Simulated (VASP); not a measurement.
Method: revPBE GGA, VASP's PBE PAW potentials (set 64) (plane waves; VASP).

A VASP calculation is set up with these files.

File POSCAR:
```
GeO2
4.5121410
  1.0000000000   0.0000000000   0.0000000000
  0.0000000000   1.0000000000   0.0000000000
  0.0000000000   0.0000000000   0.6519120302
Ge O
2 4
Cart
  0.5000000000   0.5000000000   0.3259560151
  0.0000000000   0.0000000000   0.0000000000
  0.6942300000   0.6942300000   0.0000000000
  0.3057700000   0.3057700000   0.0000000000
  0.8057700000   0.1942300000   0.3259560151
  0.1942300000   0.8057700000   0.3259560151
```

File KPOINTS:
```
Automatic mesh
0
Gamma
6 6 9
0.5 0.5 0.5
```

### INCAR
```
# general
SYSTEM   = GeO2
PREC     = Accurate
ENCUT    = 400   # plane-wave cut-off (eV)
LREAL    = .FALSE.   # projection in real space or not
LASPH    = .TRUE.

# electronic loop
EDIFF    = 1E-8
NELM     = 100   # most electronic steps
ALGO     = Normal   # blocked Davidson
LMAXMIX  = 4   # l cut-off of mixed one-centre charges

# smearing
ISMEAR   = 0
SIGMA    = 0.01

# functional
GGA      = RE   # revPBE

# ions
IBRION   = 8   # DFPT with symmetry
NSW      = 1   # most ionic steps
ISIF     = 2

# output
LWAVE    = .FALSE.
LCHARG   = .FALSE.

# other
LEPSILON = .TRUE.
```

POTCAR, in this order: Ge_d O (PBE.64 set). Program: vasp_std.

At this cut-off the stress carries a Pulay error, which pulls relaxed volumes low.

What does the run give for the energy per atom (σ→0), pressure, largest force?

```yaml
energy per atom (σ→0): -6.071 eV/atom
pressure: -8.67 GPa
largest_force: 0.265 eV/Å
```

OSZICAR:
```
...
RMM:   7    -0.357587937533E+00   -0.47134E-06   -0.35938E-08 11436   0.231E-03    0.261E-04
RMM:   8    -0.357589448108E+00   -0.15106E-05   -0.13006E-07 11496   0.674E-04    0.858E-05
RMM:   9    -0.357588753980E+00    0.69413E-06   -0.48706E-08 11370   0.364E-04    0.291E-05
RMM:  10    -0.357588865213E+00   -0.11123E-06   -0.98964E-08 11862   0.270E-04    0.757E-06
RMM:  11    -0.357589052032E+00   -0.18682E-06   -0.12687E-07 12313   0.236E-04    0.298E-06
RMM:  12    -0.357589007135E+00    0.44897E-07   -0.29559E-08 12308   0.225E-04    0.792E-07
RMM:  13    -0.357589008575E+00   -0.14401E-08   -0.89721E-08 11930   0.222E-04    0.318E-07
 Linear response finished
```

The structure comes from a computed database's GeO2 entry; how it stands against other phases isn't given here. The cell was not relaxed at this level. The run is one of a series of settings (EDIFF = 1E-8, IBRION = 8, LEPSILON = .TRUE., NSW = 1 against the base run), some of them coarse on purpose.
